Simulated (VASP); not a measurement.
Computed with PBE GGA with D4 dispersion, VASP's PBE PAW potentials (set 64) (plane waves; VASP 6.6.1).

VASP ran on this input.

File POSCAR:
```
Na2S
1
    0.0000000000     3.2638272317     3.2638272317
    3.2638272317     0.0000000000     3.2638272317
    3.2638272317     3.2638272317     0.0000000000
Na S
2 1
Direct
  0.2500000000   0.2500000000   0.2500000000
  0.7500000000   0.7500000000   0.7500000000
  0.0000000000   0.0000000000   1.0000000000
```

KPOINTS:
```
k-points along high-symmetry lines
15
Line-mode
Reciprocal
  0.000000   0.000000   0.000000 ! GAMMA
  0.500000   0.000000   0.500000 ! X

  0.500000   0.000000   0.500000 ! X
  0.625000   0.250000   0.625000 ! U

  0.375000   0.375000   0.750000 ! K
  0.000000   0.000000   0.000000 ! GAMMA

  0.000000   0.000000   0.000000 ! GAMMA
  0.500000   0.500000   0.500000 ! L

  0.500000   0.500000   0.500000 ! L
  0.500000   0.250000   0.750000 ! W

  0.500000   0.250000   0.750000 ! W
  0.500000   0.000000   0.500000 ! X
```

INCAR:
```
# general
SYSTEM=Na2S
PREC  =Accurate
ENCUT =520
LREAL =F
LASPH =T
ICHARG=11

# electronic loop
EDIFF =1E-7
NELM  =100
ALGO  =Normal

# smearing
ISMEAR=0
SIGMA =0.05

# functional
GGA   =PE
IVDW  =13

# output
LWAVE =F
LCHARG=F
LORBIT=11
```

POTCAR, in this order: Na_pv S (PBE.64 set). Program: vasp_std. Read from the step before: CHGCAR.

Output of the run:

OUTCAR:
```
 ion  position               nearest neighbor table
   1  0.250  0.250  0.250-
   2  0.750  0.750  0.750-
   3  0.000  0.000  0.000-
  LATTYP: Found a face centered cubic cell.
 ALAT       =     6.5276544634
 Subroutine PRICEL returns:
 Original cell was already a primitive cell.
 Subroutine GETGRP returns: Found 48 space group operations
The static configuration has the point symmetry O_h .
The dynamic configuration has the point symmetry O_h .
 Subroutine INISYM returns: Found 48 space group operations
   k-points           NKPTS =     90   k-points in BZ     NKDIM =     90   number of bands    NBANDS=     14
   number of dos      NEDOS =    301   number of ions     NIONS =      3
   total plane-waves  NPLWV =  46656
   dimension x,y,z NGX =    36 NGY =   36 NGZ =   36
   dimension x,y,z NGXF=    72 NGYF=   72 NGZF=   72
   ions per type =               2   1
   PREC   = accura    normal or accurate (medium, high low for compatibility)
   ISTART =      0    job   : 0-new  1-cont  2-samecut
   ICHARG =     11    charge: 1-file 2-atom 10-const
   ISPIN  =      1    spin polarized calculation?
   LNONCOLLINEAR =      F non collinear calculations
   LSORBIT =      F    spin-orbit coupling
   INIWAV =      1    electr: 0-lowe 1-rand  2-diag
   ENCUT  =  520.0 eV  38.22 Ry    6.18 a.u.   8.58  8.58  8.58*2*pi/ulx,y,z
   NELM   =    100;   NELMIN=  2; NELMDL= -5     # of ELM steps
   EDIFF  = 0.1E-06   stopping-criterion for ELM
   LREAL  =      F    real-space projection
   NLSPLINE    = F    spline interpolate recip. space projectors
   LMAXMIX     =    2 max onsite mixed and CHGCAR
   VOSKOWN=      0    Vosko Wilk Nusair interpolation
   EDIFFG = 0.1E-05   stopping-criterion for IOM
   NSW    =      0    number of steps for IOM
   NBLOCK =      1;   KBLOCK =      1    inner block; outer block
   IBRION =     -1    ionic relax: 0-MD 1-quasi-New 2-CG
   NFREE  =      0    steps in history (QN), initial steepest desc. (CG)
   ISIF   =      2    stress and relaxation
   ISYM   =      2    0-nonsym 1-usesym 2-fastsym
   TEIN   =    0.0    initial temperature
...
```

**OSZICAR**
```
       N       E                     dE             d eps       ncg     rms          rms(c)
DAV:   1     0.141902255661E+03    0.14190E+03   -0.10685E+04  2526   0.149E+03
DAV:   2     0.115210236733E+01   -0.14075E+03   -0.13844E+03  2694   0.364E+02
DAV:   3    -0.946386329484E+01   -0.10616E+02   -0.10375E+02  3200   0.980E+01
DAV:   4    -0.965972710259E+01   -0.19586E+00   -0.19571E+00  2970   0.141E+01
DAV:   5    -0.966365072508E+01   -0.39236E-02   -0.39234E-02  3270   0.206E+00
DAV:   6    -0.966380230992E+01   -0.15158E-03   -0.15158E-03  3104   0.378E-01
DAV:   7    -0.966381192955E+01   -0.96196E-05   -0.96196E-05  3458   0.901E-02
DAV:   8    -0.966381239085E+01   -0.46131E-06   -0.46130E-06  3066   0.172E-02
DAV:   9    -0.966381241892E+01   -0.28067E-07   -0.28101E-07  2600   0.388E-03
   1 F= -.98984475E+01 E0= -.98984475E+01  d E =-.919116E-14
```

File OUTCAR:
```
 val. band max:        0.2145402588   @ k =   0.0000   0.0000   0.0000

 cond. band min:       2.7201482320   @ k =   0.0000   0.0000   0.0000



 k-point     1 :       0.0000    0.0000    0.0000
  band No.  band energies     occupation
      1     -22.0144      2.00000
      2     -22.0143      2.00000
      3     -22.0143      2.00000
      4     -21.9597      2.00000
      5     -21.9597      2.00000
      6     -21.9597      2.00000
      7      -9.9354      2.00000
      8       0.2145      2.00000
      9       0.2145      2.00000
     10       0.2145      2.00000
     11       2.7201      0.00000
     12       7.9778      0.00000
     13       7.9778      0.00000
     14       7.9778      0.00000

 k-point     2 :       0.0357    0.0000    0.0357
  band No.  band energies     occupation
      1     -22.0145      2.00000
      2     -22.0145      2.00000
      3     -22.0135      2.00000
      4     -21.9607      2.00000
      5     -21.9596      2.00000
      6     -21.9596      2.00000
      7      -9.9315      2.00000
      8       0.1736      2.00000
      9       0.2081      2.00000
     10       0.2081      2.00000
     11       2.7814      0.00000
     12       7.9455      0.00000
     13       7.9953      0.00000
     14       7.9953      0.00000

 k-point     3 :       0.0714    0.0000    0.0714
  band No.  band energies     occupation
      1     -22.0149      2.00000
      2     -22.0149      2.00000
      3     -22.0110      2.00000
      4     -21.9638      2.00000
      5     -21.9593      2.00000
      6     -21.9593      2.00000
      7      -9.9197      2.00000
      8       0.0628      2.00000
      9       0.1891      2.00000
     10       0.1891      2.00000
     11       2.9518      0.00000
     12       7.8531      0.00000
     13       8.0472      0.00000
     14       8.0472      0.00000

 k-point     4 :       0.1071    0.0000    0.1071
  band No.  band energies     occupation
      1     -22.0156      2.00000
...
```

The density is held fixed in this step, so its total energy and stress have no physical meaning.

The compound is Na2S in the antifluorite structure. It was relaxed first.
